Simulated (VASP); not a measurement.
Method: LDA (Ceperley-Alder, Perdew-Zunger), VASP's LDA PAW potentials (set 64) (plane waves; VASP 6.6.1). For the first row: Settings: 520 eV cut-off, 9×9×5 Γ-centred mesh, Gaussian smearing of 0.050 eV, potentials Be O.

```tsv
system	energy (eV/atom)
BeO (wurtzite)	-7.8647
Be atom	0.0089
O atom	-1.4448
```

Atoms are spin-polarised in a large box without symmetry, with the spin fixed by Hund's rule, and may not be in the lowest state of each functional; no zero-point energy is added.

**Question.** What is the cohesive energy per atom of BeO?

**Answer.** The references average (2×(0.0089) + 2×(-1.4448))/4 = -0.7180 eV, so the cohesive energy is -0.7180 − (-7.8647) = 7.147 eV/atom. Measured: 6.190 eV/atom at 0 K (as given by CRC Handbook of Chemistry and Physics, Standard Thermodynamic Properties of Chemical Substances; atomisation enthalpy at 298 K (6.129) less the gas atoms' H298-H0 (0.067), plus the solid's thermal (0.015) and zero-point (0.112) energy from a Debye model with theta = 1156 K fitted to S(298) = 13.8 J/(mol K); atoms in their measured spin-orbit ground levels; the uncertainty is an estimate of this correction alone).
